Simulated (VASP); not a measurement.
All values below come from Hartree-Fock, VASP's PBE PAW potentials (set 64) (plane waves; VASP).

VASP input:

### INCAR
```
AEXX=1.0
AGGAC=0.0
ALDAC=0.0
ALGO=Normal
EDIFF=1E-6
ENCUT=520
GGA=PE
HFRCUT=-1
ISIF=2
ISMEAR=0
ISYM=3
LASPH=.TRUE.
LCHARG=.FALSE.
LHFCALC=.TRUE.
LREAL=.FALSE.
LWAVE=.FALSE.
NELM=60
PREC=Accurate
PRECFOCK=Fast
SIGMA=0.05
SYSTEM=MgS
```

POSCAR:
```
MgS
1.0
  0.0000000000   2.6113842202   2.6113842202
  2.6113842202   0.0000000000   2.6113842202
  2.6113842202   2.6113842202   0.0000000000
Mg S
1 1
Cart
  0.0000000000   0.0000000000   0.0000000000
  2.6113842202   2.6113842202   2.6113842202
```

### KPOINTS_OPT
```
named points and PBE's band edges
8
Reciprocal
  0.000000   0.000000   0.000000 1 ! GAMMA
  0.500000   0.000000   0.500000 1 ! X
  0.500000   0.500000   0.500000 1 ! L
  0.500000   0.250000   0.750000 1 ! W
  0.375000   0.375000   0.750000 1 ! K
  0.625000   0.250000   0.625000 1 ! U
  0.035710   0.000000   0.035710 1 ! near an edge
  0.464290   0.000000   0.464290 1 ! near an edge
```

### KPOINTS
```
Automatic mesh
0
Gamma
6 6 6
0 0 0
```

POTCAR, in this order: Mg S (PBE.64 set). Program: vasp_std. Read from the step before: WAVECAR.

Output

OSZICAR:
```
       N       E                     dE             d eps       ncg     rms          rms(c)
DAV:   1    -0.141671504906E+02   -0.14167E+02   -0.28594E+00   256   0.117E+01    0.391E+00
DAV:   2    -0.142715143086E+02   -0.10436E+00   -0.28682E-01   272   0.355E+00    0.404E+00
DAV:   3    -0.142724238948E+02   -0.90959E-03   -0.29223E-02   288   0.122E+00    0.293E+00
DAV:   4    -0.142671643519E+02    0.52595E-02   -0.35323E-03   288   0.494E-01    0.179E+00
DAV:   5    -0.142651752675E+02    0.19891E-02   -0.27924E-03   272   0.366E-01    0.105E+00
DAV:   6    -0.142647987471E+02    0.37652E-03   -0.17958E-03   264   0.281E-01    0.583E-01
DAV:   7    -0.142647355131E+02    0.63234E-04   -0.63535E-04   280   0.173E-01    0.285E-01
DAV:   8    -0.142646821715E+02    0.53342E-04   -0.13132E-04   272   0.892E-02    0.117E-01
DAV:   9    -0.142646481988E+02    0.33973E-04   -0.36539E-05   272   0.522E-02    0.333E-02
DAV:  10    -0.142646396516E+02    0.85471E-05   -0.29501E-05   272   0.417E-02    0.161E-02
DAV:  11    -0.142646405809E+02   -0.92925E-06   -0.15916E-05   272   0.291E-02    0.273E-02
DAV:  12    -0.142646413174E+02   -0.73650E-06   -0.41059E-06   256   0.149E-02
   1 F= -.14264641E+02 E0= -.14264641E+02  d E =-.436600E-20
       N       E                     dE             ncg
```

File OUTCAR:
```
------------------------ aborting loop because EDIFF is reached ----------------------------------------
  FORCE on cell =-STRESS in cart. coord.  units (eV):
  Direction    XX          YY          ZZ          XY          YZ          ZX
  --------------------------------------------------------------------------------------
  Total        0.5780167      0.5780167      0.5780167      0.0000000      0.0000000     -0.0000000
  in kB       26.0021131     26.0021131     26.0021131      0.0000000      0.0000000     -0.0000000
  external PRESSURE =      26.0021131 kB  Pullay stress =       0.0000000 kB
  volume of cell :       35.62
      direct lattice vectors                 reciprocal lattice vectors
     0.000000000  2.611384220  2.611384220    -0.191469335  0.191469335  0.191469335
     2.611384220  0.000000000  2.611384220     0.191469335 -0.191469335  0.191469335
     2.611384220  2.611384220  0.000000000     0.191469335  0.191469335 -0.191469335
 POSITION                                       TOTAL-FORCE (eV/Angst)
 -----------------------------------------------------------------------------------
      0.00000      0.00000      0.00000        -0.000000     -0.000000      0.000000
      2.61138      2.61138      2.61138         0.000000      0.000000      0.000000
 -----------------------------------------------------------------------------------
    total drift:                                0.000000      0.000000      0.000000
  FREE ENERGIE OF THE ION-ELECTRON SYSTEM (eV)
  ---------------------------------------------------
  free  energy   TOTEN  =       -14.2646413174 eV

  energy  without entropy=      -14.2646413174  energy(sigma->0) =      -14.26464132

  exchange ACFDT corr.  =         0.00000000  see jH, gK, PRB 81, 115126
```
(Selected blocks of OUTCAR.)

### OUTCAR
```
 val. band max:        0.6391778204   @ k =   0.0000   0.0000   0.0000

 cond. band min:      10.7291592700   @ k =   0.5000   0.5000   0.0000


 Fermi energy:         0.9515704469

 k-point     1 :       0.0000    0.0000    0.0000
  band No.  band energies     occupation
      1     -17.0635      2.00000
      2       0.6392      2.00000
      3       0.6392      2.00000
      4       0.6392      2.00000
      5      12.1685      0.00000
      6      16.6030      0.00000
      7      16.6030      0.00000
      8      16.6030      0.00000

 k-point     2 :       0.1667    0.0000    0.0000
  band No.  band energies     occupation
      1     -16.7109      2.00000
      2      -1.3200      2.00000
      3       0.4196      2.00000
      4       0.4196      2.00000
      5      13.3026      0.00000
      6      16.3683      0.00000
      7      16.9662      0.00000
      8      16.9662      0.00000

 k-point     3 :       0.3333    0.0000    0.0000
  band No.  band energies     occupation
      1     -15.8737      2.00000
      2      -4.3523      2.00000
      3       0.0271      2.00000
      4       0.0271      2.00000
      5      13.0557      0.00000
      6      15.9878      0.00000
      7      15.9878      0.00000
      8      18.9083      0.00000

 k-point     4 :       0.5000    0.0000    0.0000
  band No.  band energies     occupation
      1     -15.3416      2.00000
      2      -5.7202      2.00000
      3      -0.1495      2.00000
      4      -0.1495      2.00000
      5      12.7298      0.00000
      6      15.4693      0.00000
      7      15.4693      0.00000
      8      19.8433      0.00000

 k-point     5 :       0.1667    0.1667    0.0000
  band No.  band energies     occupation
      1     -16.5960      2.00000
      2      -1.1547      2.00000
      3      -0.0493      2.00000
      4      -0.0493      2.00000
      5      13.9265      0.00000
      6      14.8879      0.00000
      7      16.7828      0.00000
...
```

The compound is MgS in the rock salt structure. It was relaxed first with PBE and held fixed here, so the cell is not at the Hartree-Fock minimum.
